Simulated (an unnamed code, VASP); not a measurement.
# CrTe2: VASP beside the unnamed code

Aim: how closely do two programs agree when they are given the same cell, functional and k mesh? The cell is taken from a series of runs on this material, whose earlier steps may have relaxed, scaled, displaced or heated it; both programs get it as it stands.

Method: plane waves, with VASP 6.6.1 beside it; PBE, in the unnamed code.

## Step 1: The starting structure

The cell holds 3 atoms: 1 Cr and 2 Te. Its edges and angles: a = 3.482 Å, b = 3.482 Å, c = 31.000 Å, α = 90.0°, β = 90.0°, γ = 120.0°. Vacuum lies along c.

## Step 2: VASP: zone-centre phonons, PBE

Second derivatives magnify differences that forces hide, and they need a tight electronic threshold.

Lines of VASP's logs that name or quote its potential files are left out.

File INCAR:

```
SYSTEM = CrTe2
PREC = Accurate
ENCUT = 500
EDIFF = 1E-08
NELM = 120
ISMEAR = 0
SIGMA = 0.01
LREAL = .FALSE.
ALGO = Normal
GGA = PE
NBANDS = 18
LASPH = .TRUE.
LORBIT = 11
LWAVE = .FALSE.
LCHARG = .FALSE.
ISIF = 2
IBRION = 8
GGA_COMPAT = .FALSE.
EFERMI = MIDGAP
NELMDL = -8
KPAR = 2
```

File POSCAR:

```
CrTe2
1.0
    3.4816133192      0.0000000000      0.0000000000
   -1.7408066596      3.0151655806      0.0000000000
    0.0000000000      0.0000000000     31.0000000000
Cr Te
1 2
Direct
    0.3333333333      0.6666666667      0.3225806452
    0.6666666666      0.3333333334      0.3776519681
    0.6666666666      0.3333333334      0.2675093223
```

File KPOINTS:

```
Automatic mesh
0
Gamma
12 12 1
0 0 0
```

The projector-augmented-wave data sets are Cr_pv and Te (PBE family, release 64).

On the command line:

```console
mpirun -np 2 vasp_std
```

Numbers of over 12 decimals in the logs are rounded to 6 here.

What it wrote:

```text
[banner, memory and clock lines left out]
running    2 mpi-ranks, on    1 nodes
 distrk:  each k-point on    1 cores,    2 groups
 distr:  one band on    1 cores,    1 groups

 POSCAR found type information on POSCAR CrTe
 POSCAR found :  2 types and       3 ions
 LDA part: xc-table for (Slater+PW92), standard interpolation
 POSCAR, INCAR and KPOINTS ok, starting setup
 FFT: planning ... GRIDC
 FFT: planning ... GRID_SOFT
 FFT: planning ... GRID
 WAVECAR not read
 entering main loop
       N       E                     dE             d eps       ncg     rms          rms(c)
DAV:   1     0.133198050664E+03    0.13320E+03   -0.10165E+04   876   0.927E+02
DAV:   2    -0.775068363337E+01   -0.14095E+03   -0.13844E+03   892   0.219E+02
DAV:   3    -0.175507195452E+02   -0.98000E+01   -0.97504E+01   870   0.561E+01
DAV:   4    -0.178625390849E+02   -0.31182E+00   -0.31169E+00  1032   0.983E+00
DAV:   5    -0.178680241471E+02   -0.54851E-02   -0.54848E-02  1022   0.126E+00
DAV:   6    -0.178682271495E+02   -0.20300E-03   -0.20300E-03  1060   0.196E-01
DAV:   7    -0.178682338489E+02   -0.66994E-05   -0.66992E-05  1068   0.365E-02
DAV:   8    -0.178682341035E+02   -0.25465E-06   -0.25467E-06  1026   0.680E-03    0.154E+01
DAV:   9    -0.258360568501E+02   -0.79678E+01   -0.11600E+02   754   0.636E+01    0.334E+01
DAV:  10    -0.162074159075E+02    0.96286E+01   -0.69526E+01   828   0.660E+01    0.710E+00
DAV:  11    -0.161927130650E+02    0.14703E-01   -0.20524E+00   714   0.734E+00    0.415E+00
DAV:  12    -0.160717824383E+02    0.12093E+00   -0.41480E-01   736   0.429E+00    0.225E+00
DAV:  13    -0.160552927763E+02    0.16490E-01   -0.54994E-02   770   0.143E+00    0.791E-01
DAV:  14    -0.160531659906E+02    0.21268E-02   -0.24505E-02   812   0.935E-01    0.178E-01
[...]
DAV:  27    -0.160536193086E+02   -0.95677E-06   -0.96006E-09   624   0.363E-04    0.286E-04
DAV:  28    -0.160536198119E+02   -0.50334E-06   -0.84603E-09   648   0.346E-04    0.461E-04
DAV:  29    -0.160536199408E+02   -0.12892E-06   -0.21610E-12   460   0.176E-04    0.142E-04
DAV:  30    -0.160536201291E+02   -0.18829E-06   -0.67025E-10   526   0.139E-04    0.782E-05
DAV:  31    -0.160536201501E+02   -0.21043E-07    0.60928E-10   430   0.619E-05    0.607E-05
DAV:  32    -0.160536201652E+02   -0.15034E-07    0.66209E-10   394   0.351E-05    0.310E-05
DAV:  33    -0.160536201753E+02   -0.10118E-07    0.68418E-10   402   0.321E-05    0.184E-05
DAV:  34    -0.160536201757E+02   -0.42883E-09    0.73742E-10   406   0.165E-05
   1 F= -.16053620E+02 E0= -.16053620E+02  d E =0.000000E+00
 Linear response reoptimize wavefunctions to high precision
DAV:   1    -0.160536201762E+02   -0.43838E-09    0.74051E-10   408   0.120E-05
DAV:   2    -0.160536201761E+02    0.47294E-10    0.75568E-10   424   0.757E-06
 Linear response DOF=           4
 Linear response progress:
  Degree of freedom:   1/  4
       N       E                     dE             d eps       ncg     rms          rms(c)
RMM:   1    -0.675715682669E+00   -0.67572E+00   -0.35275E+01  2727   0.125E+02
RMM:   2    -0.764226276116E+00   -0.88511E-01   -0.12126E-01  3971   0.301E+00    0.152E-01
RMM:   3    -0.765725360321E+00   -0.14991E-02   -0.17503E-02  4593   0.700E-01    0.124E-01
RMM:   4    -0.765878261511E+00   -0.15290E-03   -0.64963E-04  5081   0.179E-01    0.836E-02
RMM:   5    -0.765437865673E+00    0.44040E-03   -0.23982E-04  4740   0.115E-01    0.184E-02
RMM:   6    -0.765271210320E+00    0.16666E-03   -0.42423E-05  4866   0.436E-02    0.182E-02
RMM:   7    -0.765251875152E+00    0.19335E-04   -0.38200E-05  4554   0.220E-02    0.116E-02
RMM:   8    -0.765193977930E+00    0.57897E-04   -0.34081E-05  4849   0.139E-02    0.295E-03
RMM:   9    -0.765188110937E+00    0.58670E-05   -0.16768E-05  5954   0.497E-03    0.147E-03
RMM:  10    -0.765181386309E+00    0.67246E-05   -0.10469E-05  5508   0.191E-03    0.212E-04
RMM:  11    -0.765180702904E+00    0.68340E-06   -0.65683E-06  6127   0.901E-04    0.873E-05
RMM:  12    -0.765181340949E+00   -0.63805E-06   -0.54482E-06  5620   0.515E-04    0.349E-05
RMM:  13    -0.765181519350E+00   -0.17840E-06   -0.41472E-06  6129   0.348E-04    0.229E-05
RMM:  14    -0.765181718075E+00   -0.19872E-06   -0.30731E-06  5574   0.263E-04    0.130E-05
RMM:  15    -0.765181815575E+00   -0.97500E-07   -0.24495E-06  5722   0.211E-04    0.766E-06
RMM:  16    -0.765181768556E+00    0.47019E-07   -0.17266E-06  5284   0.178E-04    0.872E-06
RMM:  17    -0.765181797975E+00   -0.29420E-07   -0.14191E-06  5585   0.153E-04    0.407E-06
RMM:  18    -0.765181764012E+00    0.33963E-07   -0.10088E-06  4943   0.137E-04    0.144E-05
RMM:  19    -0.765181760941E+00    0.30707E-08   -0.83344E-07  3950   0.120E-04    0.206E-05
RMM:  20    -0.765181755768E+00    0.51736E-08   -0.55420E-07  3196   0.109E-04    0.246E-05
RMM:  21    -0.765181753980E+00    0.17875E-08   -0.45692E-07  2970   0.101E-04    0.275E-05
RMM:  22    -0.765181752717E+00    0.12636E-08   -0.33929E-07  2973   0.947E-05    0.297E-05
RMM:  23    -0.765181754633E+00   -0.19160E-08   -0.28289E-07  2759   0.897E-05    0.308E-05
RMM:  24    -0.765181757044E+00   -0.24116E-08   -0.21503E-07  2737   0.855E-05    0.314E-05
 first order change of Fermi-energy  -0.33302E-03
 force on displaced ion       1 direction 1 : -10.903   0.001   0.000
 Linear response progress:
  Degree of freedom:   2/  4
       N       E                     dE             d eps       ncg     rms          rms(c)
RMM:   1    -0.749026836275E+00   -0.74903E+00   -0.34928E+01   741   0.125E+02
RMM:   2    -0.837213840925E+00   -0.88187E-01   -0.11974E-01  1019   0.287E+00    0.159E-01
RMM:   3    -0.837981034592E+00   -0.76719E-03   -0.13990E-02  1128   0.535E-01    0.134E-01
RMM:   4    -0.838077780009E+00   -0.96745E-04   -0.48284E-04  1169   0.144E-01    0.873E-02
RMM:   5    -0.837634094131E+00    0.44369E-03   -0.37066E-04  1135   0.133E-01    0.241E-02
RMM:   6    -0.837528335610E+00    0.10576E-03   -0.19722E-05  1201   0.295E-02    0.158E-02
RMM:   7    -0.837400075303E+00    0.12826E-03   -0.88966E-06  1076   0.235E-02    0.196E-02
RMM:   8    -0.837367913802E+00    0.32162E-04   -0.48637E-06  1078   0.184E-02    0.471E-03
RMM:   9    -0.837345251971E+00    0.22662E-04   -0.97541E-07  1306   0.751E-03    0.121E-03
RMM:  10    -0.837344506084E+00    0.74589E-06   -0.31502E-07  1303   0.235E-03    0.530E-04
RMM:  11    -0.837337158934E+00    0.73471E-05    0.71689E-08  1240   0.101E-03    0.148E-04
RMM:  12    -0.837336490590E+00    0.66834E-06    0.18832E-08  1339   0.409E-04    0.689E-05
RMM:  13    -0.837336393699E+00    0.96891E-07   -0.12107E-07  1250   0.319E-04    0.538E-05
RMM:  14    -0.837336785711E+00   -0.39201E-06   -0.18224E-07  1322   0.196E-04    0.306E-05
RMM:  15    -0.837336888480E+00   -0.10277E-06   -0.54144E-08  1308   0.166E-04    0.105E-05
RMM:  16    -0.837336821938E+00    0.66542E-07   -0.28942E-07  1312   0.985E-05    0.866E-06
RMM:  17    -0.837336798595E+00    0.23342E-07   -0.60106E-08  1342   0.758E-05    0.649E-06
RMM:  18    -0.837336782653E+00    0.15942E-07    0.19845E-09  1362   0.610E-05    0.198E-06
RMM:  19    -0.837336804620E+00   -0.21967E-07   -0.14659E-08  1384   0.510E-05    0.175E-06
RMM:  20    -0.837336817383E+00   -0.12763E-07   -0.25129E-08  1185   0.464E-05    0.169E-06
RMM:  21    -0.837336815481E+00    0.19015E-08   -0.20035E-08  1060   0.434E-05    0.184E-06
 first order change of Fermi-energy  -0.76230E-03
 force on displaced ion       1 direction 3 :   0.000  -0.000 -17.361
 Linear response progress:
  Degree of freedom:   3/  4
       N       E                     dE             d eps       ncg     rms          rms(c)
RMM:   1    -0.370918991041E-01   -0.37092E-01    0.25668E-02  6336   0.111E+00
RMM:   2    -0.364893479066E-01    0.60255E-03   -0.17607E-03  4388   0.263E-01    0.644E-02
RMM:   3    -0.365260784720E-01   -0.36731E-04   -0.12477E-04  4550   0.689E-02    0.330E-02
RMM:   4    -0.365348313184E-01   -0.87528E-05   -0.17422E-05  4981   0.262E-02    0.188E-02
RMM:   5    -0.365466252739E-01   -0.11794E-04   -0.74349E-06  4875   0.171E-02    0.316E-03
RMM:   6    -0.365410141122E-01    0.56112E-05   -0.70643E-07  4356   0.816E-03    0.524E-03
RMM:   7    -0.365388971512E-01    0.21170E-05   -0.57560E-07  4166   0.566E-03    0.164E-03
RMM:   8    -0.365370445888E-01    0.18526E-05   -0.88645E-08  5875   0.172E-03    0.125E-03
RMM:   9    -0.365367529012E-01    0.29169E-06   -0.78159E-08  5660   0.438E-04    0.991E-04
RMM:  10    -0.365362205256E-01    0.53238E-06    0.23151E-08  5202   0.334E-04    0.222E-04
RMM:  11    -0.365363769701E-01   -0.15644E-06    0.15044E-09  6243   0.150E-04    0.624E-05
RMM:  12    -0.365363509897E-01    0.25980E-07    0.82897E-08  5904   0.674E-05    0.563E-05
RMM:  13    -0.365363195648E-01    0.31425E-07    0.26116E-09  5769   0.563E-05    0.624E-06
RMM:  14    -0.365363096921E-01    0.98726E-08   -0.80332E-09  5916   0.456E-05    0.542E-06
 first order change of Fermi-energy   0.82529E-04
 force on displaced ion       2 direction 1 :  -5.200  -0.000   0.000
 Linear response progress:
  Degree of freedom:   4/  4
       N       E                     dE             d eps       ncg     rms          rms(c)
RMM:   1    -0.878871285879E-01   -0.87887E-01    0.63287E-02  1497   0.143E+00
RMM:   2    -0.869841439251E-01    0.90298E-03   -0.33925E-03  1140   0.344E-01    0.147E-01
RMM:   3    -0.875782814948E-01   -0.59414E-03   -0.21098E-03  1050   0.340E-01    0.286E-01
RMM:   4    -0.868379110548E-01    0.74037E-03   -0.10788E-03   990   0.262E-01    0.812E-02
RMM:   5    -0.868293533129E-01    0.85577E-05   -0.60691E-05  1069   0.549E-02    0.736E-02
RMM:   6    -0.868697961328E-01   -0.40443E-04   -0.25982E-05  1132   0.417E-02    0.183E-02
RMM:   7    -0.868796015985E-01   -0.98055E-05   -0.94982E-06  1110   0.211E-02    0.672E-03
RMM:   8    -0.868818904020E-01   -0.22888E-05   -0.16079E-06  1324   0.682E-03    0.496E-03
RMM:   9    -0.868855593866E-01   -0.36690E-05   -0.46036E-07  1098   0.296E-03    0.270E-03
RMM:  10    -0.868869508896E-01   -0.13915E-05   -0.11602E-07  1301   0.128E-03    0.146E-03
RMM:  11    -0.868886190502E-01   -0.16682E-05   -0.13883E-07  1299   0.620E-04    0.643E-04
RMM:  12    -0.868907041752E-01   -0.20851E-05   -0.31005E-08  1116   0.660E-04    0.315E-04
RMM:  13    -0.868913518267E-01   -0.64765E-06   -0.17962E-07  1194   0.304E-04    0.179E-04
RMM:  14    -0.868931686597E-01   -0.18168E-05   -0.12830E-07  1212   0.405E-04    0.139E-04
RMM:  15    -0.868934614167E-01   -0.29276E-06   -0.22591E-07  1291   0.169E-04    0.949E-05
RMM:  16    -0.868934897207E-01   -0.28304E-07    0.23387E-08  1319   0.190E-04    0.975E-05
RMM:  17    -0.868934976598E-01   -0.79391E-08    0.18371E-08  1350   0.102E-04    0.516E-05
 first order change of Fermi-energy   0.99996E+00
 force on displaced ion       2 direction 3 :   0.000   0.000 -10.448
 Linear response finished
```

Parts of OUTCAR (step 2):

```text
ion  position               nearest neighbor table
   1  0.333  0.667  0.323-   2 2.64   3 2.64   2 2.64   3 2.64   2 2.64   3 2.64
   2  0.667  0.333  0.378-   1 2.64   1 2.64   1 2.64   3 3.41
   3  0.667  0.333  0.268-   1 2.64   1 2.64   1 2.64   2 3.41

  LATTYP: Found a hexagonal cell.
 ALAT       =     3.4816133192
 C/A-ratio  =     8.9039181431

 Subroutine GETGRP returns: Found 12 space group operations
 (whereof  6 operations were pure point group operations)

The static configuration has the point symmetry C_3v.
 The point group associated with its full space group is D_3h.

 Found     19 irreducible k-points:

   k-points           NKPTS =     19   k-points in BZ     NKDIM =     19   number of bands    NBANDS=     18

   dimension x,y,z NGX =    28 NGY =   28 NGZ =  240
   dimension x,y,z NGXF=    56 NGYF=   56 NGZF=  480

   ENCUT  =  500.0 eV  36.75 Ry    6.06 a.u.   6.35  6.35 56.52*2*pi/ulx,y,z

   NELECT =      24.0000    total number of electrons

 k-points in reciprocal lattice and weights: Automatic mesh
   0.00000000  0.00000000  0.00000000       0.007
   0.08333333 -0.00000000  0.00000000       0.042
   0.16666667 -0.00000000  0.00000000       0.042
   0.25000000  0.00000000  0.00000000       0.042
   0.33333333 -0.00000000  0.00000000       0.042
   0.41666667  0.00000000  0.00000000       0.042
   0.50000000  0.00000000  0.00000000       0.021
   0.08333333  0.08333333  0.00000000       0.042
   0.16666667  0.08333333  0.00000000       0.083
[...]
0.33333333  0.25000000  0.00000000       0.083
   0.33333333  0.33333333  0.00000000       0.014

 average (electrostatic) potential at core
       1 -78.5802       2 -96.3739       3 -96.3739

  Total       -0.0590227     -0.0590227     -0.0205118      0.0000000      0.0000000      0.0000000
  in kB       -0.2905869     -0.2905869     -0.1009859      0.0000000      0.0000000      0.0000000
  external PRESSURE =      -0.2273866 kB  Pullay stress =       0.0000000 kB

  energy-cutoff  :      500.00
  volume of cell :      325.43
      direct lattice vectors                 reciprocal lattice vectors
     3.481613319  0.000000000  0.000000000     0.287223166  0.165828372  0.000000000
    -1.740806660  3.015165581  0.000000000     0.000000000  0.331656744  0.000000000
     0.000000000  0.000000000 31.000000000     0.000000000  0.000000000  0.032258065

 POSITION                                       TOTAL-FORCE (eV/Angst)
 -----------------------------------------------------------------------------------
     -0.00000      2.01011     10.00000        -0.000000     -0.000000     -0.000000
      1.74081      1.00506     11.70721         0.000000      0.000000     -0.000588
      1.74081      1.00506      8.29279         0.000000      0.000000      0.000588
 -----------------------------------------------------------------------------------
    total drift:                                0.000001     -0.000000      0.000125

 Eigenvectors and eigenvalues of the dynamical matrix
 ----------------------------------------------------

   1 f  =    9.910895 THz    62.271990 2PiTHz  330.591874 cm-1    40.988150 meV
             X         Y         Z           dx          dy          dz
     -0.000000  2.010110 10.000000     0.000000    0.000000    0.911477
      1.740807  1.005055 11.707211    -0.000000   -0.000000   -0.290868
      1.740807  1.005055  8.292789    -0.000000   -0.000000   -0.290868

   2 f  =    7.854382 THz    49.350535 2PiTHz  261.993971 cm-1    32.483098 meV
             X         Y         Z           dx          dy          dz
     -0.000000  2.010110 10.000000     0.000006   -0.911456    0.000000
      1.740807  1.005055 11.707211    -0.000002    0.290903    0.000000
      1.740807  1.005055  8.292789    -0.000002    0.290903    0.000000

   3 f  =    7.854382 THz    49.350535 2PiTHz  261.993971 cm-1    32.483098 meV
             X         Y         Z           dx          dy          dz
     -0.000000  2.010110 10.000000    -0.911456   -0.000006    0.000000
      1.740807  1.005055 11.707211     0.290903    0.000002    0.000000
      1.740807  1.005055  8.292789     0.290903    0.000002   -0.000000

   4 f  =    4.837653 THz    30.395872 2PiTHz  161.366742 cm-1    20.006917 meV
             X         Y         Z           dx          dy          dz
     -0.000000  2.010110 10.000000    -0.000000   -0.000000   -0.000000
      1.740807  1.005055 11.707211     0.000000    0.000000   -0.707107
      1.740807  1.005055  8.292789    -0.000000   -0.000000    0.707107

   5 f  =    3.078648 THz    19.343719 2PiTHz  102.692658 cm-1    12.732261 meV
             X         Y         Z           dx          dy          dz
     -0.000000  2.010110 10.000000    -0.000000    0.000000   -0.000000
      1.740807  1.005055 11.707211     0.000031   -0.707107   -0.000000
      1.740807  1.005055  8.292789    -0.000031    0.707107   -0.000000

   6 f  =    3.078648 THz    19.343719 2PiTHz  102.692658 cm-1    12.732261 meV
             X         Y         Z           dx          dy          dz
     -0.000000  2.010110 10.000000     0.000000   -0.000000   -0.000000
      1.740807  1.005055 11.707211     0.707107    0.000031   -0.000000
      1.740807  1.005055  8.292789    -0.707107   -0.000031   -0.000000

   7 f/i=    0.000119 THz     0.000748 2PiTHz    0.003970 cm-1     0.000492 meV
             X         Y         Z           dx          dy          dz
     -0.000000  2.010110 10.000000    -0.400158   -0.095510   -0.000000
      1.740807  1.005055 11.707211    -0.626887   -0.149625   -0.000000
      1.740807  1.005055  8.292789    -0.626887   -0.149625   -0.000000

   8 f/i=    0.000119 THz     0.000748 2PiTHz    0.003970 cm-1     0.000492 meV
             X         Y         Z           dx          dy          dz
     -0.000000  2.010110 10.000000     0.095510   -0.400158    0.000000
      1.740807  1.005055 11.707211     0.149625   -0.626887    0.000000
      1.740807  1.005055  8.292789     0.149625   -0.626887    0.000000

   9 f/i=    0.000677 THz     0.004252 2PiTHz    0.022571 cm-1     0.002798 meV
             X         Y         Z           dx          dy          dz
     -0.000000  2.010110 10.000000     0.000000   -0.000000   -0.411350
      1.740807  1.005055 11.707211     0.000000   -0.000000   -0.644512
      1.740807  1.005055  8.292789     0.000000   -0.000000   -0.644512

 ELASTIC MODULI CONTR FROM IONIC RELAXATION (kBar)
 Direction    XX          YY          ZZ          XY          YZ          ZX
 --------------------------------------------------------------------------------
 XX         -42.2627    -24.2932   -107.9230     -0.0000     -0.0000     -0.0000
 YY         -24.2932    -42.2627   -107.9230      0.0000      0.0000      0.0000
 ZZ        -107.9230   -107.9230   -350.0026     -0.0000      0.0000     -0.0000
 XY          -0.0000      0.0000     -0.0000     -8.9847      0.0000      0.0000
 YZ          -0.0000      0.0000      0.0000      0.0000   -147.5939      0.0000
 ZX          -0.0000      0.0000     -0.0000     -0.0000      0.0000   -107.7441
 --------------------------------------------------------------------------------
```

This run has no spin polarisation, so a moment on Cr, if there is one, isn't seen.

(Part 1 of 2 ends here.)

[Lines on the potential files, build, host, timing and source positions are cut from VASP's logs without a mark.]

[Logs are printed without paths, hosts, clocks, repeated set-up lines and the standing remarks that a program may print on its own settings, such as how far it seeks lower states.]

[Hosts, paths, dates, database ids (printed as entryN), source tags and the programs' standing remarks are cut or masked in the printed files.]

[VASP runs that did not converge can be left out without a line of their own.]
